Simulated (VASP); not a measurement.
Here is the system:

```
CELL_PARAMETERS angstrom
      3.83393     0.00000     0.00000
      0.00000     3.83393     0.00000
      0.00000     0.00000     3.83393
ATOMIC_POSITIONS crystal
  Tl 0.00000 0.00000 0.00000
  Cl 0.50000 0.50000 0.50000
```

All values below come from r2SCAN meta-GGA, VASP's PBE PAW potentials (set 64) (plane waves; VASP). Numerical set-up: 400 eV cut-off, 8×8×8 Γ-centred mesh, tetrahedra with Blöchl corrections, potentials Tl_d Cl.

Unless said otherwise, spin-orbit coupling is left out, though it shifts the bands of the heavy elements here.

**Question.** Give the energies of bands 7 to 13 at the high-symmetry points, in eV from the valence-band maximum.

**Answer.** 
```
band      Γ      X      M      R
----  -----  -----  -----  -----
7     -4.51  -5.51  -3.33  -2.12
8     -1.61  -1.18  -3.06  -2.12
9     -1.61  -1.18  -3.06  -2.12
10    -1.61   0.00  -1.14  -2.12
11     8.35   2.51   5.30   2.92
12     8.35   7.05   5.30   2.92
13     8.35   7.05   8.98   2.92
```

The gap is direct, 2.51 eV, from the valence maximum at X to the conduction minimum at X.

The compound is TlCl in the CsCl type structure. It was relaxed first.
